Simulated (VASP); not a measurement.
# GaIr (Pm-3m) in VASP: a series of runs, part 2 of 2

VASP 6.6.1. The steps go on from the part before.

**3. Single point, PBEsol**

This run uses another cell than the first one, of 13.28 Å³/atom.

INCAR

```
  ALGO = Normal
  EDIFF = 1E-6
  ENCUT = 520
  GGA = PS
  ISIF = 2
  ISMEAR = 1
  LASPH = True
  LCHARG = True
  LELF = True
  LREAL = False
  LVHAR = True
  LWAVE = False
  NBANDS = 18
  NELM = 100
  PREC = Accurate
  SIGMA = 0.05
```

KPOINTS

```
k-points
0
Gamma
  8 8 8
```

POSCAR

```
GaIr
1.0
    2.9837171015      0.0000000000      0.0000000000
    0.0000000000      2.9837171015      0.0000000000
    0.0000000000      0.0000000000      2.9837171015
Ga Ir
1 1
Direct
    0.0000000000      0.0000000000      0.0000000000
    0.5000000000      0.5000000000      0.5000000000
```

Potentials or basis: VASP PAW PBE potentials, release 64 (Ga_d, Ir).

Started as:

```
$ cat potpaw_PBE.64/Ga_d/POTCAR potpaw_PBE.64/Ir/POTCAR > POTCAR
$ mpirun -np 1 vasp_std > vasp.out
```

OUTCAR:

```text
EDIFF = 1E-6
   ENCUT = 520
   GGA = PS
   ISIF = 2
   ISMEAR = 1
   LASPH = True
   LREAL = False
   NELM = 100
   PREC = Accurate

 ion  position               nearest neighbor table
   1  0.000  0.000  0.000-   2 2.58   2 2.58   2 2.58   2 2.58   2 2.58   2 2.58   2 2.58   2 2.58

   2  0.500  0.500  0.500-   1 2.58   1 2.58   1 2.58   1 2.58   1 2.58   1 2.58   1 2.58   1 2.58

  LATTYP: Found a simple cubic cell.
 ALAT       =     2.9837171015

  Lattice vectors:

 A1 = (   2.9837171015,   0.0000000000,   0.0000000000)
 A2 = (   0.0000000000,   2.9837171015,   0.0000000000)
 A3 = (   0.0000000000,   0.0000000000,   2.9837171015)

Analysis of symmetry for initial positions (statically):
=====================================================================
 Subroutine PRICEL returns:
 Original cell was already a primitive cell.

 Routine SETGRP: Setting up the symmetry group for a
 simple cubic supercell.

 Subroutine GETGRP returns: Found 48 space group operations
 (whereof 48 operations were pure point group operations)
 out of a pool of 48 trial point group operations.

The static configuration has the point symmetry O_h .

Analysis of symmetry for dynamics (positions and initial velocities):
=====================================================================
 Subroutine PRICEL returns:
 Original cell was already a primitive cell.

 Routine SETGRP: Setting up the symmetry group for a
 simple cubic supercell.

 Subroutine GETGRP returns: Found 48 space group operations
 (whereof 48 operations were pure point group operations)
 out of a pool of 48 trial point group operations.

The dynamic configuration has the point symmetry O_h .

 Subroutine INISYM returns: Found 48 space group operations
 (whereof 48 operations are pure point group operations),
 and found     1 'primitive' translations

[... 112 lines left out ...]
   IMIX   =      4    mixing-type and parameters
     AMIX     =   0.40;   BMIX     =  1.00
     AMIX_MAG =   1.60;   BMIX_MAG =  1.00
  volume/ion in A,a.u.               =      13.28        89.63
  Fermi-wavevector in a.u.,A,eV,Ry     =   1.537416  2.905295 32.159385  2.363648
  Thomas-Fermi vector in A             =   2.643928
   LORBIT       =      0    0 simple, 1 ext, 2 COOP (PROOUT), +10 PAW based schemes
   GGA     = PS    functional components
   LHFCALC =     F    Hartree Fock is set to
   AEXX    =    0.0000 exact exchange contribution
   IVDW    =     0    specifies the selected vdW correction
   LEPSILON=     F    determine dielectric tensor
   LRPA    =     F    only Hartree local field effects (RPA)
 non-spin polarized calculation
 Methfessel and Paxton  Order N= 1 SIGMA  =   0.05
  energy-cutoff  :      520.00
  volume of cell :       26.56
 maximum number of plane-waves:       739
 NGX is ok and might be reduce to    24
   NGX = 11   NGY = 11   NGZ = 11

 number of electron      21.9999992 magnetization

 Free energy of the ion-electron system (eV)
  ---------------------------------------------------
  ext. energy  EPLUGINS =         0.00000000
  ---------------------------------------------------
  free energy    TOTEN  =       -13.94688983 eV

  energy without entropy =      -13.94621202  energy(sigma->0) =      -13.94666389

 E-fermi :  10.4247     XC(G=0): -13.7757

 val. band max:       10.3892317444   @ k =   0.5000   0.3750   0.0000
 cond. band min:      10.4333281561   @ k =   0.5000   0.3750   0.2500
 fundamental gap:      0.0440964117
 Fermi energy:        10.4246630555

 k-point     1 :       0.0000    0.0000    0.0000
  band No.  band energies     occupation
      1      -5.3031      2.00000
      2      -5.3031      2.00000
      3      -5.0141      2.00000
      4      -5.0141      2.00000
      5      -5.0141      2.00000
      6      -2.9657      2.00000
[... 481 lines left out ...]
      5      -4.8764      2.00000
      6       1.7333      2.00000
[... 10 lines left out ...]
     17      22.5161      0.00000
     18      27.0286      0.00000

 [... further k-points ...]

------------------------ aborting loop because EDIFF is reached ----------------------------------------

  FORCE on cell =-STRESS in cart. coord.  units (eV):
  Direction    XX          YY          ZZ          XY          YZ          ZX
  --------------------------------------------------------------------------------------
  -------------------------------------------------------------------------------------
  Total        1.7897238      1.7897238      1.7897238     -0.0000000      0.0000000     -0.0000000
  in kB      107.9502529    107.9502529    107.9502529     -0.0000000      0.0000000     -0.0000000
  external PRESSURE =     107.9502529 kB  Pullay stress =       0.0000000 kB

 VOLUME and BASIS-vectors are now :
 -----------------------------------------------------------------------------
  energy-cutoff  :      520.00
  volume of cell :       26.56
      direct lattice vectors                 reciprocal lattice vectors
     2.983717101  0.000000000  0.000000000     0.335152418  0.000000000  0.000000000
     0.000000000  2.983717101  0.000000000     0.000000000  0.335152418  0.000000000
     0.000000000  0.000000000  2.983717101     0.000000000  0.000000000  0.335152418

 POSITION                                       TOTAL-FORCE (eV/Angst)
 -----------------------------------------------------------------------------------
      0.00000      0.00000      0.00000         0.000000      0.000000      0.000000
      1.49186      1.49186      1.49186         0.000000      0.000000      0.000000
 -----------------------------------------------------------------------------------
    total drift:                                0.000000      0.000000     -0.000000

  FREE ENERGIE OF THE ION-ELECTRON SYSTEM (eV)
  ---------------------------------------------------
  free  energy   TOTEN  =       -13.9468898264 eV

  energy  without entropy=      -13.9462120234  energy(sigma->0) =      -13.94666389
```

stdout:

```text
POSCAR found type information on POSCAR GaIr
 POSCAR found :  2 types and       2 ions
 scaLAPACK will be used
 -----------------------------------------------------------------------------
|                                                                             |
|                                                                             |
|     You enforced a specific xc type in the INCAR file but a different       |
|     I HOPE YOU KNOW WHAT YOU ARE DOING!                                     |
|                                                                             |
 -----------------------------------------------------------------------------

 LDA part: xc-table for (Slater+PW92), standard interpolation
 POSCAR, INCAR and KPOINTS ok, starting setup
 FFT: planning ... GRIDC
 FFT: planning ... GRID_SOFT
 FFT: planning ... GRID
 WAVECAR not read
 entering main loop
```

It took 18 s on 1 thread of Intel Xeon 8259CL, shared host; peak memory 0.15 GiB.

Results:

```yaml
Free_energy: -13.9469 eV
Pressure: 10.8 GPa
Band_gap_on_the_k_mesh: zero (bands 11 and 12 overlap by 0.74 eV)
```

Levels at points of the mesh, in eV from the Fermi level:
| k point | band 9 | band 10 | band 11 | band 12 | band 13 | band 14 |
| --- | --- | --- | --- | --- | --- | --- |
| (0.00, 0.00, 0.00) | -1.59 | -1.59 | -1.59 | 3.75 | 3.75 | 3.75 |
| (0.50, 0.00, 0.00) | -3.90 | -3.90 | -1.55 | 0.20 | 8.65 | 11.18 |
| (0.50, 0.50, 0.00) | -3.72 | -2.83 | -2.83 | -0.26 | 2.91 | 3.67 |
| (0.50, 0.50, 0.50) | -1.72 | -0.15 | -0.15 | 3.41 | 3.41 | 3.41 |

Caveat: the cell stands under pressure; the PAW data sets were made with another functional, which shifts forces and pressure a little; spin-orbit coupling is left out, which moves the levels of the heavy elements.

**4. Single point, PBEsol**

This run uses another cell than the first one, of 13.79 Å³/atom.

INCAR

```
  PREC = Accurate
  ENCUT = 520
  EDIFF = 1E-7
  ISMEAR = 1
  SIGMA = 0.05
  LREAL = False
  LASPH = True
  NELM = 60
  ALGO = Normal
  ISIF = 2
  LWAVE = False
  LCHARG = False
  GGA = PS
  NBANDS = 18
```

KPOINTS

```
regular mesh
0
Gamma
  8 8 8
```

POSCAR

```
GaIr
1.0
    3.0212558785      0.0000000000      0.0000000000
    0.0000000000      3.0212558785      0.0000000000
    0.0000000000      0.0000000000      3.0212558785
Ga Ir
1 1
Direct
    0.0000000000      0.0000000000      0.0000000000
    0.5000000000      0.5000000000      0.5000000000
```

Started as:

```
$ cat potpaw_PBE.64/Ga_d/POTCAR potpaw_PBE.64/Ir/POTCAR > POTCAR
$ mpirun -np 1 vasp_std > vasp.out
```

It took 17 s on 1 thread of Intel Xeon 8259CL, shared host; peak memory 0.15 GiB.

The run converged. Its results:

```yaml
Free_energy: -13.9820 eV
Pressure: 0.6 GPa
Band_gap_on_the_k_mesh: zero (bands 11 and 12 overlap by 0.76 eV)
```

Levels at points of the mesh, in eV from the Fermi level:
```csv
k point,band 9,band 10,band 11,band 12,band 13,band 14
"(0.00, 0.00, 0.00)",-1.53,-1.53,-1.53,3.72,3.72,3.72
"(0.50, 0.00, 0.00)",-3.70,-3.70,-1.48,0.16,8.66,10.81
"(0.50, 0.50, 0.00)",-3.53,-2.70,-2.70,-0.27,2.73,3.39
"(0.50, 0.50, 0.50)",-1.78,-0.16,-0.16,3.37,3.37,3.37
```

Caveat: the PAW data sets were made with another functional, which shifts forces and pressure a little; spin-orbit coupling is left out, which moves the levels of the heavy elements.

**5. Single point, PBEsol**

This run uses another cell than the first one, of 13.52 Å³/atom.

INCAR

```
SYSTEM = GaIr
  PREC = Accurate
  ENCUT = 520
  EDIFF = 1E-7
  ISMEAR = 1
  SIGMA = 0.05
  LREAL = .False.
  LASPH = .True.
  NELM = 100
  ALGO = Normal
  ISIF = 2
  LWAVE = .False.
  LCHARG = .True.
  GGA = PS
  LELF = .True.
  LVHAR = .True.
  NBANDS = 18
```

KPOINTS

```
Automatic mesh
0
Gamma
  8 8 8
  0 0 0
```

POSCAR

```
GaIr
1.0
    3.0015946571      0.0000000000      0.0000000000
    0.0000000000      3.0015946571      0.0000000000
    0.0000000000      0.0000000000      3.0015946571
Ga Ir
1 1
Direct
    0.0000000000      0.0000000000      0.0000000000
    0.5000000000      0.5000000000      0.5000000000
```

Started as:

```
$ cat potpaw_PBE.64/Ga_d/POTCAR potpaw_PBE.64/Ir/POTCAR > POTCAR
$ mpirun -np 1 vasp_std > vasp.out
```

It took 16 s on 1 thread of Intel Xeon 8259CL, shared host; peak memory 0.15 GiB.

The run converged. Its results:

- Free energy: -13.9715 eV
- Pressure: 5.7 GPa
- Band gap on the k mesh: zero (bands 11 and 12 overlap by 0.75 eV)

Levels at points of the mesh, in eV from the Fermi level:
| k point | band 7 | band 8 | band 9 | band 10 | band 11 | band 12 | band 13 | band 14 | band 15 | band 16 |
| --- | --- | --- | --- | --- | --- | --- | --- | --- | --- | --- |
| (0.00, 0.00, 0.00) | -5.38 | -5.38 | -1.56 | -1.56 | -1.56 | 3.74 | 3.74 | 3.74 | 9.40 | 12.58 |
| (0.50, 0.00, 0.00) | -8.51 | -5.05 | -3.80 | -3.80 | -1.52 | 0.18 | 8.65 | 11.00 | 11.00 | 11.09 |
| (0.50, 0.50, 0.00) | -5.10 | -3.63 | -3.63 | -2.77 | -2.77 | -0.26 | 2.82 | 3.53 | 8.33 | 12.50 |
| (0.50, 0.50, 0.50) | -6.93 | -6.93 | -1.75 | -0.15 | -0.15 | 3.39 | 3.39 | 3.39 | 6.32 | 7.26 |

Caveat: the cell stands under pressure; the PAW data sets were made with another functional, which shifts forces and pressure a little; spin-orbit coupling is left out, which moves the levels of the heavy elements.

**6. Relaxation of cell and atoms, PBEsol**

This run uses another cell than the first one, of 13.50 Å³/atom.

INCAR

```
PREC = Accurate
ENCUT = 600
EDIFF = 1E-6
ISMEAR = 1
SIGMA = 0.05
LREAL = False
LASPH = True
NELM = 100
ALGO = Normal
ISIF = 3
LWAVE = False
LCHARG = False
GGA = PS
IBRION = 2
NSW = 50
EDIFFG = -0.03
```

KPOINTS

```
Automatic mesh
0
Gamma
  8 8 8
```

POSCAR

```
GaIr
1.0
    3.0000000000      0.0000000000      0.0000000000
    0.0000000000      3.0000000000      0.0000000000
    0.0000000000      0.0000000000      3.0000000000
Ga Ir
1 1
Direct
    0.0000000000      0.0000000000      0.0000000000
    0.5000000000      0.5000000000      0.5000000000
```

Potentials or basis: VASP PAW PBE potentials, release 64 (Ga_d, Ir).

Started as:

```
$ cat potpaw_PBE.64/Ga_d/POTCAR potpaw_PBE.64/Ir/POTCAR > POTCAR
$ mpirun -np 1 vasp_std > vasp.out
```

It took 32 s on 1 thread of Intel Xeon 8259CL, shared host; peak memory 0.16 GiB.

The run converged. Its results:

- Free energy: -13.9819 eV
- Relaxed volume: 13.83 Å³/atom
- Relaxed cell: a = 3.024 Å, b = 3.024 Å, c = 3.024 Å, α = 90.00°, β = 90.00°, γ = 90.00°
- Space group after relaxing (to 0.1 Å): Pm-3m (No. 221)
- Energy gained by relaxing: 6.0 meV/atom
- Ionic steps: 3
- Pressure after relaxing: -0.2 GPa
- Band gap on the k mesh: zero (bands 11 and 12 overlap by 0.76 eV)

Step by step:
```
step  energy change (eV)  largest force (eV/Å)  pressure (GPa)  volume (Å³)
   1              0.0000                0.0000            6.14        27.00
   2              0.0387                0.0000          -10.98        29.07
   3             -0.0121                0.0000           -0.17        27.66
```

Final structure:
```xyz
2
Lattice="3.0244 0.0000 0.0000 0.0000 3.0244 0.0000 0.0000 0.0000 3.0244" Properties=species:S:1:pos:R:3 pbc="T T T"
Ga    0.0000    0.0000    0.0000
Ir    1.5122    1.5122    1.5122
```

Levels at points of the mesh, in eV from the Fermi level:
| k point | band 9 | band 10 | band 11 | band 12 | band 13 | band 14 |
| --- | --- | --- | --- | --- | --- | --- |
| (0.00, 0.00, 0.00) | -1.52 | -1.52 | -1.52 | 3.72 | 3.72 | 3.72 |
| (0.50, 0.00, 0.00) | -3.68 | -3.68 | -1.47 | 0.16 | 8.66 | 10.78 |
| (0.50, 0.50, 0.00) | -3.51 | -2.69 | -2.69 | -0.27 | 2.71 | 3.37 |
| (0.50, 0.50, 0.50) | -1.78 | -0.16 | -0.16 | 3.36 | 3.36 | 3.36 |

Caveat: the PAW data sets were made with another functional, which shifts forces and pressure a little; spin-orbit coupling is left out, which moves the levels of the heavy elements.

**7. The runs side by side**

```tsv
task	cell	cutoff (eV)	gap on the mesh (eV)	pressure (GPa)
single point	a = 2.952 Å, 2 atoms	520	none	21.0
single point	a = 2.984 Å, 2 atoms	520	none	10.8
single point	a = 3.021 Å, 2 atoms	520	none	0.6
single point	a = 3.002 Å, 2 atoms	520	none	5.7
relaxation of cell and atoms	relaxed from a = 3.000 Å, 2 atoms	600	none	-0.2
```

Alike in all rows: level PBEsol; potentials or basis VASP PAW PBE potentials, release 64 (Ga_d, Ir); no spin polarisation; k mesh 8 × 8 × 8; smearing methfessel-paxton 0.05 eV.

Caveats: the PAW data sets were made with another functional, which shifts forces and pressure a little; spin-orbit coupling is left out, which moves the levels of the heavy elements; the cell stands under pressure (at least some runs).

Total energies depend on the potentials used, so only differences within one code and one set of settings carry meaning.
